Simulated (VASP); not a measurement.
# CsLaS2 (R-3m) in VASP: single point with r2SCAN

Aim: the single point of CsLaS2 with r2SCAN.

All numbers are computed with VASP 6.6.1; they aren't measurements. Logs are shortened: lines on timing, memory, paths and dates and some standing lists are left out, and cuts for length are marked.

## Step 1: The cell of the first run

Symmetry: R-3m, No. 166, trigonal system. The conventional cell has a = 4.194 Å, b = 4.194 Å, c = 23.441 Å, α = 90.00°, β = 90.00°, γ = 120.00°. Within 3.8 Å of La (site symmetry -3m) lie 6 S at 2.86 Å. Within 3.8 Å of S (site symmetry 3m) lie 3 La at 2.86 Å and 3 Cs at 3.40 Å. Cs (site symmetry -3m) has 6 S at 3.40 Å and 6 Cs at 4.19 Å within 4.5 Å.

## Step 2: Single point, r2SCAN

Contents of POSCAR:

```
CsLaS2
1.0
    4.1942429568      0.0000000000      0.0000000000
   -2.0971214784      3.6323209503      0.0000000794
   -2.0971214784      1.2107734792      7.8136674136
La S Cs
1 2 1
Direct
    0.5000000000      0.5000000000      0.5000000000
    0.2317192515      0.7682807485      0.6951577545
    0.7682807485      0.2317192515      0.3048422455
    0.0000000000      0.0000000000      0.0000000000
```

Contents of INCAR.step1:

```
  PREC = Accurate
  ENCUT = 520
  ISMEAR = -1
  SIGMA = 0.05
  LREAL = False
  LASPH = True
  NELM = 100
  NBANDS = 24
  GGA = PE
  ALGO = Normal
  EDIFF = 1E-4
  LWAVE = True
  LCHARG = False
```

Contents of INCAR.step2:

```
  PREC = Accurate
  ENCUT = 520
  EDIFF = 1E-7
  ISMEAR = -1
  SIGMA = 0.05
  LREAL = False
  LASPH = True
  NELM = 100
  ALGO = Normal
  ISIF = 2
  LWAVE = False
  LCHARG = False
  METAGGA = R2SCAN
  LMIXTAU = True
  NBANDS = 24
  ISTART = 1
```

Contents of KPOINTS:

```
Automatic mesh
0
Gamma
  7 7 7
```

Potentials or basis: VASP PAW PBE potentials, release 64 (La, S, Cs_sv).

Command:

```console
$ cat potpaw_PBE.64/La/POTCAR potpaw_PBE.64/S/POTCAR potpaw_PBE.64/Cs_sv/POTCAR > POTCAR
$ cp INCAR.step1 INCAR
$ mpirun -np 1 vasp_std > vasp.out
$ cp INCAR.step2 INCAR
$ mpirun -np 1 vasp_std > vasp.out
```

OUTCAR:

```text
PREC = Accurate
   ENCUT = 520
   EDIFF = 1E-7
   ISMEAR = -1
   LREAL = False
   LASPH = True
   NELM = 100
   ISIF = 2
   METAGGA = R2SCAN
   ISTART = 1

 ion  position               nearest neighbor table
   1  0.500  0.500  0.500-   2 2.86   3 2.86   2 2.86   3 2.86   2 2.86   3 2.86
   2  0.232  0.768  0.695-   1 2.86   1 2.86   1 2.86
   3  0.768  0.232  0.305-   1 2.86   1 2.86   1 2.86
   4  0.000  0.000  0.000-

  LATTYP: Found a trigonal (rhomboedric) cell.
 ALAT       =     8.1802988554
 COS(alpha) =     0.8685565857

  Lattice vectors:

 A1 = (   0.0000000000,  -2.4215474711,   7.8136673342)
 A2 = (   2.0971214784,   1.2107734792,   7.8136674136)
 A3 = (  -2.0971214784,   1.2107734792,   7.8136674136)

Analysis of symmetry for initial positions (statically):
=====================================================================
 Subroutine PRICEL returns:
 Original cell was already a primitive cell.

 Routine SETGRP: Setting up the symmetry group for a
 trigonal (rhombohedral) supercell.

 Subroutine GETGRP returns: Found 12 space group operations
 (whereof 12 operations were pure point group operations)
 out of a pool of 12 trial point group operations.

The static configuration has the point symmetry D_3d.

Analysis of symmetry for dynamics (positions and initial velocities):
=====================================================================
 Subroutine PRICEL returns:
 Original cell was already a primitive cell.

 Routine SETGRP: Setting up the symmetry group for a
 trigonal (rhombohedral) supercell.

 Subroutine GETGRP returns: Found 12 space group operations
 (whereof 12 operations were pure point group operations)
 out of a pool of 12 trial point group operations.

The dynamic configuration has the point symmetry D_3d.

 Subroutine INISYM returns: Found 12 space group operations
 (whereof 12 operations are pure point group operations),
 and found     1 'primitive' translations

----------------------------------------------------------------------------------------

                                     Primitive cell

  volume of cell :     119.0399

  direct lattice vectors                    reciprocal lattice vectors
     4.194242957  0.000000000  0.000000000     0.238422049  0.137653033  0.042660295
    -2.097121478  3.632320950  0.000000079     0.000000000  0.275306069 -0.042660286
    -2.097121478  1.210773479  7.813667414     0.000000000 -0.000000003  0.127980876

  length of vectors
     4.194242957  4.194242957  8.180298855     0.278591694  0.278591694  0.127980876

  position of ions in fractional coordinates (direct lattice)
     0.500000000  0.500000000  0.500000000
     0.231719252  0.768280748  0.695157755
     0.768280748  0.231719252  0.304842245
     0.000000000  0.000000000  0.000000000

  ion indices of the primitive-cell ions
   primitive index   ion index
                 1           1
                 2           2
                 3           3
                 4           4

----------------------------------------------------------------------------------------

 KPOINTS: Automatic mesh

Automatic generation of k-mesh.
 Grid dimensions read from file:
 generate k-points for:    7    7    7

 Generating k-lattice:

  Cartesian coordinates                     Fractional coordinates (reciprocal lattice)
     0.034060293  0.019664719  0.006094328     0.142857143 -0.000000000 -0.000000000
     0.000000000  0.039329438 -0.006094327     0.000000000  0.142857143 -0.000000000
     0.000000000 -0.000000000  0.018282982     0.000000000 -0.000000000  0.142857143

  Length of vectors
     0.039798813  0.039798813  0.018282982

  Shift w.r.t. Gamma in fractional coordinates (k-lattice)
     0.000000000  0.000000000  0.000000000

 Subroutine IBZKPT returns following result:
 ===========================================

 Found     44 irreducible k-points:

 Following reciprocal coordinates:
            Coordinates               Weight
  0.000000  0.000000  0.000000      1.000000
  0.142857 -0.000000  0.000000      6.000000
  0.285714 -0.000000  0.000000      6.000000
  0.428571 -0.000000  0.000000      6.000000
  0.142857  0.142857  0.000000      6.000000
  0.285714  0.142857  0.000000     12.000000
[... 16 lines left out ...]
  0.142857  0.285714  0.142857     12.000000
  0.285714  0.285714  0.142857     12.000000
 [... further k-points ...]
   k-points           NKPTS =     44   k-points in BZ     NKDIM =     44   number of bands    NBANDS=     24
   number of dos      NEDOS =    301   number of ions     NIONS =      4
   total plane-waves  NPLWV =  65536
   dimension x,y,z NGX =    32 NGY =   32 NGZ =   64
   dimension x,y,z NGXF=    64 NGYF=   64 NGZF=  128
   ions per type =               1   2   1
   NGX,Y,Z   is equivalent  to a cutoff of  12.68, 12.68, 13.01 a.u.
   NGXF,Y,Z  is equivalent  to a cutoff of  25.37, 25.37, 26.01 a.u.
 SYSTEM =  unknown system
   PREC   = accura    normal or accurate (medium, high low for compatibility)
   ISTART =      1    job   : 0-new  1-cont  2-samecut
   ICHARG =      0    charge: 1-file 2-atom 10-const
   ISPIN  =      1    spin polarized calculation?
   LNONCOLLINEAR =      F non collinear calculations
   LSORBIT =      F    spin-orbit coupling
   LASPH  =      T    aspherical Exc in radial PAW
   ENCUT  =  520.0 eV  38.22 Ry    6.18 a.u.   7.80  7.80 15.21*2*pi/ulx,y,z
   NELM   =    100;   NELMIN=  2; NELMDL=  0     # of ELM steps
   EDIFF  = 0.1E-06   stopping-criterion for ELM
   LREAL  =      F    real-space projection
   EDIFFG = 0.1E-05   stopping-criterion for IOM
   NSW    =      0    number of steps for IOM
   IBRION =     -1    ionic relax: 0-MD 1-quasi-New 2-CG
   NFREE  =      0    steps in history (QN), initial steepest desc. (CG)
   ISIF   =      2    stress and relaxation
   ISYM   =      2    0-nonsym 1-usesym 2-fastsym
   POTIM  = 0.5000    time-step for ionic-motion
   TEBEG  =    0.0;   TEEND  =   0.0 temperature during run
   PSTRESS=    0.0 pullay stress
   NELECT =      32.0000    total number of electrons
   NUPDOWN=      -1.0000    fix difference up-down
   EMIN   =  10.00;   EMAX   =-10.00  energy-range for DOS
   EFERMI =   0.00;   METHOD = LEGACY
   ISMEAR =    -1;   SIGMA  =   0.05  broadening in eV -4-tet -1-fermi 0-gaus
   EFERMI_NEDOS =   21; number of points for ismear=-14 and -15
   IALGO  =     38    algorithm
   IMIX   =      4    mixing-type and parameters
     AMIX     =   0.40;   BMIX     =  1.00
     AMIX_MAG =   1.60;   BMIX_MAG =  1.00
  volume/ion in A,a.u.               =      29.76       200.83
  Fermi-wavevector in a.u.,A,eV,Ry     =   1.056559  1.996608 15.188425  1.116318
  Thomas-Fermi vector in A             =   2.191800
   LORBIT       =      0    0 simple, 1 ext, 2 COOP (PROOUT), +10 PAW based schemes
   METAGGA = R2SCAN    functional components
   LHFCALC =     F    Hartree Fock is set to
   AEXX    =    0.0000 exact exchange contribution
   IVDW    =     0    specifies the selected vdW correction
   LEPSILON=     F    determine dielectric tensor
   LRPA    =     F    only Hartree local field effects (RPA)
 non-spin polarized calculation
  energy-cutoff  :      520.00
  volume of cell :      119.04
 maximum number of plane-waves:      3233
   NGX = 15   NGY = 15   NGZ = 31

 number of electron      31.9999999 magnetization

 Free energy of the ion-electron system (eV)
  ---------------------------------------------------
  ext. energy  EPLUGINS =         0.00000000
  ---------------------------------------------------
  free energy    TOTEN  =       -79.30860975 eV

  energy without entropy =      -79.30860975  energy(sigma->0) =      -79.30860975

 E-fermi :   4.2332     XC(G=0):  -9.5176

 val. band max:        3.1142493479   @ k =   0.0000   0.0000   0.0000
 cond. band min:       5.8520797758   @ k =   0.4286  -0.4286   0.1429
 fundamental gap:      2.7378304279
 Fermi energy:         4.2332293447

 k-point     1 :       0.0000    0.0000    0.0000
  band No.  band energies     occupation
      1     -28.5503      2.00000
      2     -17.8277      2.00000
      3     -12.3151      2.00000
      4     -11.6920      2.00000
      5     -11.6919      2.00000
      6      -7.9888      2.00000
[... 16 lines left out ...]
     23       8.0817      0.00000
     24       8.1428      0.00000

 k-point     2 :       0.1429   -0.0000    0.0000
  band No.  band energies     occupation
      1     -28.5415      2.00000
      2     -17.8026      2.00000
      3     -12.2565      2.00000
      4     -11.8778      2.00000
      5     -11.7172      2.00000
      6      -7.8012      2.00000
[... 16 lines left out ...]
     23       8.0442      0.00000
     24       8.1790      0.00000

 k-point     3 :       0.2857   -0.0000    0.0000
  band No.  band energies     occupation
      1     -28.5216      2.00000
      2     -17.7452      2.00000
      3     -12.2684      2.00000
      4     -12.0841      2.00000
      5     -11.7732      2.00000
      6      -7.6935      2.00000
[... 16 lines left out ...]
     23       7.9855      0.00000
     24       8.2091      0.00000

 k-point     4 :       0.4286   -0.0000    0.0000
  band No.  band energies     occupation
      1     -28.5055      2.00000
      2     -17.6981      2.00000
      3     -12.5102      2.00000
      4     -11.9658      2.00000
      5     -11.8172      2.00000
      6      -7.9346      2.00000
[... 16 lines left out ...]
     23       8.0253      0.00000
     24       8.2331      0.00000

 k-point     5 :       0.1429    0.1429    0.0000
  band No.  band energies     occupation
      1     -28.5271      2.00000
      2     -17.7613      2.00000
      3     -12.1602      2.00000
      4     -12.1231      2.00000
      5     -11.7803      2.00000
      6      -7.5482      2.00000
[... 451 lines left out ...]
 k-point    22 :      -0.2857    0.0000    0.1429
  band No.  band energies     occupation
      1     -28.5216      2.00000
      2     -17.7452      2.00000
      3     -12.2674      2.00000
      4     -12.0855      2.00000
      5     -11.7732      2.00000
      6      -7.7139      2.00000
[... 16 lines left out ...]
     23       7.9933      0.00000
     24       8.2021      0.00000

 k-point    23 :       0.1429    0.2857    0.1429
  band No.  band energies     occupation
      1     -28.5091      2.00000
      2     -17.7087      2.00000
      3     -12.3817      2.00000
      4     -12.0277      2.00000
      5     -11.8756      2.00000
      6      -7.6808      2.00000
[... 16 lines left out ...]
     23       8.0184      0.00000
     24       8.3342      0.00000

 k-point    24 :       0.2857    0.2857    0.1429
  band No.  band energies     occupation
      1     -28.4991      2.00000
      2     -17.6791      2.00000
      3     -12.3610      2.00000
      4     -12.1353      2.00000
      5     -11.9283      2.00000
      6      -7.5363      2.00000
[... 16 lines left out ...]
     23       8.0214      0.00000
     24       8.4580      0.00000

 [... further k-points ...]
[... 5 lines left out ...]
  --------------------------------------------------------------------------------------
  -------------------------------------------------------------------------------------
  Total        3.6425200      3.6425200      3.6898107      0.0000000     -0.0000000      0.0000000
  in kB       49.0252484     49.0252484     49.6617422      0.0000000     -0.0000000      0.0000000
  external PRESSURE =      49.2374130 kB  Pullay stress =       0.0000000 kB

 VOLUME and BASIS-vectors are now :
 -----------------------------------------------------------------------------
  energy-cutoff  :      520.00
  volume of cell :      119.04
      direct lattice vectors                 reciprocal lattice vectors
     4.194242957  0.000000000  0.000000000     0.238422049  0.137653033  0.042660295
    -2.097121478  3.632320950  0.000000079     0.000000000  0.275306069 -0.042660286
    -2.097121478  1.210773479  7.813667414     0.000000000 -0.000000003  0.127980876

 POSITION                                       TOTAL-FORCE (eV/Angst)
 -----------------------------------------------------------------------------------
      0.00000      2.42155      3.90683         0.000000      0.000000     -0.000000
     -2.09712      3.63232      5.43173        -0.000000      0.000000     -0.023947
      2.09712      1.21077      2.38194         0.000000     -0.000000      0.023947
      0.00000      0.00000      0.00000         0.000000      0.000000     -0.000000
 -----------------------------------------------------------------------------------
    total drift:                               -0.000000      0.000000      0.000000

  FREE ENERGIE OF THE ION-ELECTRON SYSTEM (eV)
  ---------------------------------------------------
  free  energy   TOTEN  =       -79.3086097457 eV

  energy  without entropy=      -79.3086097456  energy(sigma->0) =      -79.30860975
```

Wall time 14 min (1 thread of Oxide Virtual Turin-like, shared host); peak memory 0.34 GiB.

Results:

```yaml
Free_energy: -79.3086 eV
Pressure: 4.9 GPa
Largest_force: 0.024 eV/Å
Band_gap_on_the_k_mesh: 2.74 eV, indirect (least direct gap 2.86 eV)
```

Forces on the atoms (eV/Å):
```
La   0.000  0.000  0.000
S    0.000  0.000 -0.024
S    0.000  0.000  0.024
Cs   0.000  0.000  0.000
```

Caveat: the PAW data sets were made with another functional, which shifts forces and pressure a little; spin-orbit coupling is left out, which moves the levels of the heavy elements. A k mesh can miss the band edges.
